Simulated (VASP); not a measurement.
# CdH2S2 (P-3m1) in VASP: notebook

The runs below take CdH2S2 through single point, relaxation of cell and atoms, with PBEsol.

Everything below comes from runs of VASP 6.6.1. Logs are shortened: lines on timing, memory, paths and dates and some standing lists are left out, and cuts for length are marked.

### Step 1. The cell of the first run

Symmetry: P-3m1, No. 164, trigonal system. Conventional cell: a = 4.125 Å, b = 4.125 Å, c = 5.653 Å, α = 90.00°, β = 90.00°, γ = 120.00°. Within 3.5 Å of Cd (site symmetry -3m) lie 6 S at 2.69 Å. S (site symmetry 3m) has 1 H at 1.36 Å within 1.8 Å. H (site symmetry 3m) has 1 S at 1.36 Å within 1.8 Å.

### Step 2. Single point, PBEsol

INCAR reads:

```
PREC = Accurate
ENCUT = 520
EDIFF = 1E-7
ISMEAR = -1
SIGMA = 0.05
LREAL = False
LASPH = True
NELM = 60
ALGO = Normal
ISIF = 2
LWAVE = False
LCHARG = False
GGA = PS
NBANDS = 21
```

KPOINTS reads:

```
Automatic mesh
0
Gamma
  8 8 5
```

POSCAR reads:

```
CdH2S2
1.0
    4.1254137975      0.0000000000      0.0000000000
   -2.0627068987      3.5727131497      0.0000000000
    0.0000000000      0.0000000000      5.6527076050
Cd S H
1 2 2
Direct
    0.0000000000      0.0000000000      0.0000000000
    0.3333333333      0.6666666667      0.2207366257
    0.6666666667      0.3333333333      0.7792633743
    0.3333333333      0.6666666667      0.4617251355
    0.6666666667      0.3333333333      0.5382748645
```

Potentials or basis: VASP PAW PBE potentials, release 64 (Cd, S, H).

Started as:

```sh
cat potpaw_PBE.64/Cd/POTCAR potpaw_PBE.64/S/POTCAR potpaw_PBE.64/H/POTCAR > POTCAR
mpirun -np 1 vasp_std > vasp.out
```

OUTCAR:

```text
PREC = Accurate
   ENCUT = 520
   EDIFF = 1E-7
   ISMEAR = -1
   LREAL = False
   LASPH = True
   NELM = 60
   ISIF = 2
   GGA = PS

 ion  position               nearest neighbor table
   1  0.000  0.000  0.000-   2 2.69   3 2.69   2 2.69   3 2.69   3 2.69   2 2.69
   2  0.333  0.667  0.221-   4 1.36   1 2.69   1 2.69   1 2.69
   3  0.667  0.333  0.779-   5 1.36   1 2.69   1 2.69   1 2.69
   4  0.333  0.667  0.462-   2 1.36
   5  0.667  0.333  0.538-   3 1.36

  LATTYP: Found a hexagonal cell.
 ALAT       =     4.1254137975
 C/A-ratio  =     1.3702159062

  Lattice vectors:

 A1 = (   4.1254137975,   0.0000000000,   0.0000000000)
 A2 = (  -2.0627068987,   3.5727131497,   0.0000000000)
 A3 = (   0.0000000000,   0.0000000000,   5.6527076050)

Analysis of symmetry for initial positions (statically):
=====================================================================
 Subroutine PRICEL returns:
 Original cell was already a primitive cell.

 Routine SETGRP: Setting up the symmetry group for a
 hexagonal supercell.

 Subroutine GETGRP returns: Found 12 space group operations
 (whereof 12 operations were pure point group operations)
 out of a pool of 24 trial point group operations.

The static configuration has the point symmetry D_3d.

Analysis of symmetry for dynamics (positions and initial velocities):
=====================================================================
 Subroutine PRICEL returns:
 Original cell was already a primitive cell.

 Routine SETGRP: Setting up the symmetry group for a
 hexagonal supercell.

 Subroutine GETGRP returns: Found 12 space group operations
 (whereof 12 operations were pure point group operations)
 out of a pool of 24 trial point group operations.

The dynamic configuration has the point symmetry D_3d.

 Subroutine INISYM returns: Found 12 space group operations
 (whereof 12 operations are pure point group operations),
 and found     1 'primitive' translations

----------------------------------------------------------------------------------------

                                     Primitive cell

  volume of cell :      83.3148

  direct lattice vectors                    reciprocal lattice vectors
     4.125413798  0.000000000  0.000000000     0.242399926  0.139949663  0.000000000
    -2.062706899  3.572713150  0.000000000     0.000000000  0.279899325  0.000000000
     0.000000000  0.000000000  5.652707605     0.000000000  0.000000000  0.176906373

  length of vectors
     4.125413798  4.125413797  5.652707605     0.279899325  0.279899325  0.176906373

  position of ions in fractional coordinates (direct lattice)
     0.000000000  0.000000000  0.000000000
     0.333333333  0.666666667  0.220736626
     0.666666667  0.333333333  0.779263374
     0.333333333  0.666666667  0.461725135
     0.666666667  0.333333333  0.538274864

  ion indices of the primitive-cell ions
   primitive index   ion index
                 1           1
                 2           2
                 3           3
                 4           4
                 5           5

----------------------------------------------------------------------------------------

 KPOINTS: Automatic mesh

Automatic generation of k-mesh.
 Grid dimensions read from file:
 generate k-points for:    8    8    5

 Generating k-lattice:

  Cartesian coordinates                     Fractional coordinates (reciprocal lattice)
     0.030299991  0.017493708  0.000000000     0.125000000 -0.000000000  0.000000000
     0.000000000  0.034987416  0.000000000     0.000000000  0.125000000  0.000000000
     0.000000000  0.000000000  0.035381275     0.000000000  0.000000000  0.200000000

  Length of vectors
     0.034987416  0.034987416  0.035381275

  Shift w.r.t. Gamma in fractional coordinates (k-lattice)
     0.000000000  0.000000000  0.000000000

 Subroutine IBZKPT returns following result:
 ===========================================

 Found     40 irreducible k-points:

 Following reciprocal coordinates:
            Coordinates               Weight
  0.000000  0.000000  0.000000      1.000000
  0.125000 -0.000000  0.000000      6.000000
  0.250000 -0.000000  0.000000      6.000000
  0.375000 -0.000000  0.000000      6.000000
  0.500000 -0.000000  0.000000      3.000000
  0.125000  0.125000  0.000000      6.000000
[... 16 lines left out ...]
 -0.125000  0.500000  0.200000     12.000000
  0.250000  0.250000  0.200000     12.000000
 [... further k-points ...]
   k-points           NKPTS =     40   k-points in BZ     NKDIM =     40   number of bands    NBANDS=     21
   number of dos      NEDOS =    301   number of ions     NIONS =      5
   total plane-waves  NPLWV =  43008
   dimension x,y,z NGX =    32 NGY =   32 NGZ =   42
   dimension x,y,z NGXF=    64 NGYF=   64 NGZF=   84
   ions per type =               1   2   2
   NGX,Y,Z   is equivalent  to a cutoff of  12.90, 12.90, 12.35 a.u.
   NGXF,Y,Z  is equivalent  to a cutoff of  25.79, 25.79, 24.70 a.u.
 SYSTEM =  unknown system
   PREC   = accura    normal or accurate (medium, high low for compatibility)
   ISTART =      0    job   : 0-new  1-cont  2-samecut
   ICHARG =      2    charge: 1-file 2-atom 10-const
   ISPIN  =      1    spin polarized calculation?
   LNONCOLLINEAR =      F non collinear calculations
   LSORBIT =      F    spin-orbit coupling
   LASPH  =      T    aspherical Exc in radial PAW
   ENCUT  =  520.0 eV  38.22 Ry    6.18 a.u.   7.67  7.67 10.51*2*pi/ulx,y,z
   NELM   =     60;   NELMIN=  2; NELMDL= -5     # of ELM steps
   EDIFF  = 0.1E-06   stopping-criterion for ELM
   LREAL  =      F    real-space projection
   EDIFFG = 0.1E-05   stopping-criterion for IOM
   NSW    =      0    number of steps for IOM
   IBRION =     -1    ionic relax: 0-MD 1-quasi-New 2-CG
   NFREE  =      0    steps in history (QN), initial steepest desc. (CG)
   ISIF   =      2    stress and relaxation
   ISYM   =      2    0-nonsym 1-usesym 2-fastsym
   POTIM  = 0.5000    time-step for ionic-motion
   TEBEG  =    0.0;   TEEND  =   0.0 temperature during run
   PSTRESS=    0.0 pullay stress
   NELECT =      26.0000    total number of electrons
   NUPDOWN=      -1.0000    fix difference up-down
   EMIN   =  10.00;   EMAX   =-10.00  energy-range for DOS
   EFERMI =   0.00;   METHOD = LEGACY
   ISMEAR =    -1;   SIGMA  =   0.05  broadening in eV -4-tet -1-fermi 0-gaus
   EFERMI_NEDOS =   21; number of points for ismear=-14 and -15
   IALGO  =     38    algorithm
   IMIX   =      4    mixing-type and parameters
     AMIX     =   0.40;   BMIX     =  1.00
     AMIX_MAG =   1.60;   BMIX_MAG =  1.00
  volume/ion in A,a.u.               =      16.66       112.45
  Fermi-wavevector in a.u.,A,eV,Ry     =   1.110432  2.098412 16.776783  1.233059
  Thomas-Fermi vector in A             =   2.246983
   LORBIT       =      0    0 simple, 1 ext, 2 COOP (PROOUT), +10 PAW based schemes
   GGA     = PS    functional components
   LHFCALC =     F    Hartree Fock is set to
   AEXX    =    0.0000 exact exchange contribution
   IVDW    =     0    specifies the selected vdW correction
   LEPSILON=     F    determine dielectric tensor
   LRPA    =     F    only Hartree local field effects (RPA)
 non-spin polarized calculation
  energy-cutoff  :      520.00
  volume of cell :       83.31
 maximum number of plane-waves:      2265
 NGX is ok and might be reduce to    32
   NGX = 15   NGY = 15   NGZ = 21

 number of electron      26.0000002 magnetization

 Free energy of the ion-electron system (eV)
  ---------------------------------------------------
  ext. energy  EPLUGINS =         0.00000000
  ---------------------------------------------------
  free energy    TOTEN  =       -17.89275522 eV

  energy without entropy =      -17.89275522  energy(sigma->0) =      -17.89275522

 E-fermi :   2.3490     XC(G=0):  -9.1369

 val. band max:        1.3550662887   @ k =   0.5000  -0.0000   0.0000
 cond. band min:       3.2197708529   @ k =   0.0000   0.0000   0.0000
 fundamental gap:      1.8647045642
 Fermi energy:         2.3490271588

 k-point     1 :       0.0000    0.0000    0.0000
  band No.  band energies     occupation
      1     -12.0109      2.00000
      2     -10.6537      2.00000
      3      -6.4758      2.00000
      4      -6.3848      2.00000
      5      -6.3848      2.00000
      6      -5.9727      2.00000
[... 13 lines left out ...]
     20      10.5146      0.00000
     21      10.8392      0.00000

 k-point     2 :       0.1250   -0.0000    0.0000
  band No.  band energies     occupation
      1     -11.9322      2.00000
      2     -10.6910      2.00000
      3      -6.4128      2.00000
      4      -6.3559      2.00000
      5      -6.3317      2.00000
      6      -5.9808      2.00000
[... 13 lines left out ...]
     20       9.8309      0.00000
     21      10.4145      0.00000

 k-point     3 :       0.2500   -0.0000    0.0000
  band No.  band energies     occupation
      1     -11.7210      2.00000
      2     -10.7912      2.00000
      3      -6.3113      2.00000
      4      -6.2924      2.00000
      5      -6.1661      2.00000
      6      -5.9981      2.00000
[... 13 lines left out ...]
     20      10.2815      0.00000
     21      10.4410      0.00000

 k-point     4 :       0.3750   -0.0000    0.0000
  band No.  band energies     occupation
      1     -11.4498      2.00000
      2     -10.9338      2.00000
      3      -6.2572      2.00000
      4      -6.2454      2.00000
      5      -6.0188      2.00000
      6      -5.9834      2.00000
[... 13 lines left out ...]
     20      10.8482      0.00000
     21      11.5749      0.00000

 k-point     5 :       0.5000   -0.0000    0.0000
  band No.  band energies     occupation
      1     -11.2667      2.00000
      2     -11.0576      2.00000
      3      -6.2454      2.00000
      4      -6.2328      2.00000
      5      -6.0292      2.00000
      6      -5.9169      2.00000
[... 13 lines left out ...]
     20      10.9266      0.00000
     21      12.7191      0.00000
[... 382 lines left out ...]
     20       9.9176      0.00000
     21      10.2025      0.00000

 k-point    22 :       0.3750    0.1250    0.2000
  band No.  band energies     occupation
      1     -11.2531      2.00000
      2     -11.0617      2.00000
      3      -6.2508      2.00000
      4      -6.2059      2.00000
      5      -6.0066      2.00000
      6      -5.9718      2.00000
[... 13 lines left out ...]
     20      10.5581      0.00000
     21      11.5363      0.00000

 k-point    23 :      -0.1250    0.5000    0.2000
  band No.  band energies     occupation
      1     -11.2976      2.00000
      2     -11.0086      2.00000
      3      -6.2856      2.00000
      4      -6.2048      2.00000
      5      -6.0342      2.00000
      6      -5.9654      2.00000
[... 13 lines left out ...]
     20      10.3185      0.00000
     21      11.2995      0.00000

 k-point    24 :       0.2500    0.2500    0.2000
  band No.  band energies     occupation
      1     -11.2968      2.00000
      2     -11.0125      2.00000
      3      -6.2465      2.00000
      4      -6.1502      2.00000
      5      -6.0555      2.00000
      6      -6.0229      2.00000
[... 13 lines left out ...]
     20      10.0653      0.00000
     21      10.5624      0.00000

 [... further k-points ...]
[... 5 lines left out ...]
  --------------------------------------------------------------------------------------
  -------------------------------------------------------------------------------------
  Total        0.1110726      0.1110726     -0.0687042      0.0000000     -0.0000000      0.0000000
  in kB        2.1359715      2.1359715     -1.3212088      0.0000000     -0.0000000      0.0000000
  external PRESSURE =       0.9835781 kB  Pullay stress =       0.0000000 kB

 VOLUME and BASIS-vectors are now :
 -----------------------------------------------------------------------------
  energy-cutoff  :      520.00
  volume of cell :       83.31
      direct lattice vectors                 reciprocal lattice vectors
     4.125413798  0.000000000  0.000000000     0.242399926  0.139949663  0.000000000
    -2.062706899  3.572713150  0.000000000     0.000000000  0.279899325  0.000000000
     0.000000000  0.000000000  5.652707605     0.000000000  0.000000000  0.176906373

 POSITION                                       TOTAL-FORCE (eV/Angst)
 -----------------------------------------------------------------------------------
      0.00000      0.00000      0.00000         0.000000      0.000000      0.000000
     -0.00000      2.38181      1.24776        -0.000000      0.000000      0.074678
      2.06271      1.19090      4.40495         0.000000      0.000000     -0.074678
     -0.00000      2.38181      2.61000        -0.000000      0.000000     -0.045627
      2.06271      1.19090      3.04271         0.000000      0.000000      0.045627
 -----------------------------------------------------------------------------------
    total drift:                               -0.000000      0.000000     -0.000000

  FREE ENERGIE OF THE ION-ELECTRON SYSTEM (eV)
  ---------------------------------------------------
  free  energy   TOTEN  =       -17.8927552237 eV

  energy  without entropy=      -17.8927552234  energy(sigma->0) =      -17.89275522
```

Run time: 42 s. Hardware: 1 thread of Intel Xeon 6975P-C (Granite Rapids), shared host; peak memory 0.23 GiB.

What came out:

* Free energy: -17.8928 eV
* Pressure: 0.1 GPa
* Largest force: 0.075 eV/Å
* Band gap on the k mesh: 1.86 eV, indirect (least direct gap 2.46 eV)

Forces in eV/Å, atoms in the order of the input:
```
Cd   0.000  0.000  0.000
S    0.000  0.000  0.075
S    0.000  0.000 -0.075
H    0.000  0.000 -0.046
H    0.000  0.000  0.046
```

Levels at points of the mesh, in eV from the valence-band top:
```tsv
k point	band 11	band 12	band 13	band 14	band 15	band 16
(0.00, 0.00, 0.00)	-0.81	-0.60	-0.60	1.86	2.70	6.45
(0.50, 0.00, 0.00)	-2.53	-2.34	0.00	3.05	4.57	5.40
```

Caveat: the PAW data sets were made with another functional, which shifts forces and pressure a little. A k mesh can miss the band edges.

### Step 3. Relaxation of cell and atoms, PBEsol

This run uses another cell than the first one, of 16.32 Å³/atom, 0.979 times its volume.

INCAR reads:

```
SYSTEM = CdH2S2
PREC = Accurate ; ENCUT = 600
EDIFF = 1E-7 ; ISMEAR = -1
SIGMA = 0.05 ; LREAL = .FALSE.
LASPH = .TRUE. ; NELM = 80
ALGO = Normal ; ISIF = 3
LWAVE = .FALSE. ; LCHARG = .FALSE.
GGA = PS ; IBRION = 2
NSW = 90 ; EDIFFG = -0.015
```

KPOINTS reads:

```
regular mesh
0
G
  8 8 5
  0 0 0
```

POSCAR reads:

```
CdH2S2
1.0
    4.1310000000      0.0000000000      0.0000000000
   -2.0655000000      3.5775509430      0.0000000000
    0.0000000000      0.0000000000      5.5200000000
Cd S H
1 2 2
Direct
    0.0000000000      0.0000000000      0.0000000000
    0.3333333330      0.6666666670      0.2275000000
    0.6666666670      0.3333333330      0.7725000000
    0.3333333330      0.6666666670      0.4445000000
    0.6666666670      0.3333333330      0.5555000000
```

Potentials or basis: VASP PAW PBE potentials, release 64 (Cd, S, H).

Started as:

```sh
cat potpaw_PBE.64/Cd/POTCAR potpaw_PBE.64/S/POTCAR potpaw_PBE.64/H/POTCAR > POTCAR
mpirun -np 1 vasp_std > vasp.out
```

Run time: 6.9 min. Hardware: 1 thread of Intel Xeon 6975P-C (Granite Rapids), shared host; peak memory 0.28 GiB.

It converged, with:

```
Free energy                            : -17.8932 eV
Relaxed volume                         : 16.85 Å³/atom
Relaxed cell                           : a = 4.131 Å, b = 4.131 Å, c = 5.702 Å, α = 90.00°, β = 90.00°, γ = 120.00°
Space group after relaxing (to 0.05 Å) : P-3m1 (No. 164)
Energy gained by relaxing              : 163.6 meV/atom
Ionic steps                            : 14
Pressure after relaxing                : 0.0 GPa
Largest force after relaxing           : 0.015 eV/Å
Band gap on the k mesh                 : 1.86 eV, indirect (least direct gap 2.43 eV)
```

Forces on the atoms (eV/Å):
```
Cd   0.000  0.000  0.000
S    0.000  0.000  0.003
S    0.000  0.000 -0.003
H    0.000  0.000  0.015
H    0.000  0.000 -0.015
```

The path:
```tsv
step	energy change (eV)	largest force (eV/Å)	pressure (GPa)	volume (Å³)
1	0.0000	5.8392	9.17	81.58
2	2.7965	3.8226	-5.51	92.61
3	0.7589	3.8603	-5.45	88.35
4	-0.3557	2.7993	-3.45	85.71
5	-0.8013	0.6502	0.17	83.64
6	-0.8099	0.1231	1.02	83.30
7	-0.8102	0.1977	0.88	83.35
8	-0.8159	0.1130	0.14	84.30
9	-0.8165	0.0750	-0.18	84.74
10	-0.8169	0.0795	-0.01	84.59
11	-0.8169	0.0667	-0.03	84.61
12	-0.8173	0.0547	-0.03	84.53
13	-0.8178	0.0191	0.00	84.28
14	-0.8178	0.0146	0.01	84.24
```

Final structure:
```yaml
crystal:
  lattice:
    - [4.13056, 0.00000, 0.00000]
    - [-2.06528, 3.57717, 0.00000]
    - [0.00000, 0.00000, 5.70151]
  atoms:
    - { symbol: Cd, position: [0.00000, 0.00000, 0.00000] }
    - { symbol: S, position: [0.33333, 0.66667, 0.21911] }
    - { symbol: S, position: [0.66667, 0.33333, 0.78089] }
    - { symbol: H, position: [0.33333, 0.66667, 0.45754] }
    - { symbol: H, position: [0.66667, 0.33333, 0.54246] }
```

Levels at points of the mesh, in eV from the valence-band top:
| k point | band 11 | band 12 | band 13 | band 14 | band 15 | band 16 |
| --- | --- | --- | --- | --- | --- | --- |
| (0.00, 0.00, 0.00) | -0.79 | -0.57 | -0.57 | 1.86 | 2.76 | 6.41 |
| (0.50, 0.00, 0.00) | -2.50 | -2.30 | 0.00 | 3.07 | 4.58 | 5.44 |

Caveat: the PAW data sets were made with another functional, which shifts forces and pressure a little. A k mesh can miss the band edges.
